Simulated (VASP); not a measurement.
VASP runs on Li$_{3}$LaSb$_{2}$ (space group P-3m1) share one base input (LDA (Ceperley-Alder, Perdew-Zunger), plane waves, VASP's LDA PAW potentials (set 64)) and change the settings named in each case.

### INCAR
```
PREC=Accurate
ISIF=2   ! forces and stress, cell fixed
LASPH=.TRUE.   ! aspherical one-centre terms
LWAVE=.FALSE.
ALGO=Normal   ! blocked Davidson
LREAL=.FALSE.
NELM=100
SIGMA=0.05
ISMEAR=-1   ! Fermi-Dirac
ENCUT=400   ! plane-wave cut-off (eV)
EDIFF=1E-6   ! SCF stop (eV)
SYSTEM=Li3LaSb2
LCHARG=.FALSE.
LMAXMIX=6
```

### KPOINTS
```
Automatic mesh
0
Gamma
4 4 3
0 0 0
```

POSCAR:
```
Li3LaSb2
1
    4.7209490000     0.0000000000     0.0000000000
   -2.3604740000     4.0884620000     0.0000000000
    0.0000000000     0.0000000000     7.6076220000
Li La Sb
3 1 2
Direct
  0.0000000000   0.0000000000   0.5000000000
  0.6666670000   0.3333330000   0.3570600000
  0.3333330000   0.6666670000   0.6429400000
  0.0000000000   0.0000000000   0.0000000000
  0.3333330000   0.6666670000   0.2586400000
  0.6666670000   0.3333330000   0.7413600000
```

POTCAR, in this order: Li_sv La Sb (LDA.64 set). Program: vasp_std.

```
change                                                                                                                                                              E (eV/atom)  P (GPa)  largest force (eV/Å)  −TS (eV)
------------------------------------------------------------------------------------------------------------------------------------------------------------------  -----------  -------  --------------------  --------
base run                                                                                                                                                                -4.4443    -5.76                 0.243   -0.0011
GGA = PS, POTCAR Li_sv La Sb (PBE.64 set)                                                                                                                               -4.2666    -4.38                 0.245   -0.0015
GGA_COMPAT = .FALSE., LNONCOLLINEAR = .TRUE., LSORBIT = .TRUE., MAGMOM = 0.0 0.0 0.0 0.0 0.0 0.0 0.0 0.0 0.0 0.0 0.0 0.0 0.0 0.0 0.0 0.0 0.0 0.0, program vasp_ncl            …        …                     …         …
KPOINTS 3×3×2 Γ-centred mesh                                                                                                                                                  …        …                     …         …
```

**Question.** What belongs in the gaps?

**Answer.** 
- KPOINTS 3×3×2 Γ-centred mesh, E (eV/atom): -4.4252
- KPOINTS 3×3×2 Γ-centred mesh, P (GPa): -5.63
- KPOINTS 3×3×2 Γ-centred mesh, largest force (eV/Å): 0.281
- KPOINTS 3×3×2 Γ-centred mesh, −TS (eV): -0.0009
- GGA_COMPAT = .FALSE., LNONCOLLINEAR = .TRUE., LSORBIT = .TRUE., MAGMOM = 0.0 0.0 0.0 0.0 0.0 0.0 0.0 0.0 0.0 0.0 0.0 0.0 0.0 0.0 0.0 0.0 0.0 0.0, program vasp_ncl, E (eV/atom): -4.5167
- GGA_COMPAT = .FALSE., LNONCOLLINEAR = .TRUE., LSORBIT = .TRUE., MAGMOM = 0.0 0.0 0.0 0.0 0.0 0.0 0.0 0.0 0.0 0.0 0.0 0.0 0.0 0.0 0.0 0.0 0.0 0.0, program vasp_ncl, P (GPa): -5.76
- GGA_COMPAT = .FALSE., LNONCOLLINEAR = .TRUE., LSORBIT = .TRUE., MAGMOM = 0.0 0.0 0.0 0.0 0.0 0.0 0.0 0.0 0.0 0.0 0.0 0.0 0.0 0.0 0.0 0.0 0.0 0.0, program vasp_ncl, largest force (eV/Å): 0.237
- GGA_COMPAT = .FALSE., LNONCOLLINEAR = .TRUE., LSORBIT = .TRUE., MAGMOM = 0.0 0.0 0.0 0.0 0.0 0.0 0.0 0.0 0.0 0.0 0.0 0.0 0.0 0.0 0.0 0.0 0.0 0.0, program vasp_ncl, −TS (eV): -0.0028

Energies of different potentials or functionals have different zeros. At this cut-off the stress carries a Pulay error, which pulls relaxed volumes low. Unless said otherwise, spin-orbit coupling is left out, though it shifts the bands of the heavy elements here.

The structure comes from a computed database's Li3LaSb2 entry (P-3m1); how it stands against other phases isn't given here. The cell was not relaxed at this level.
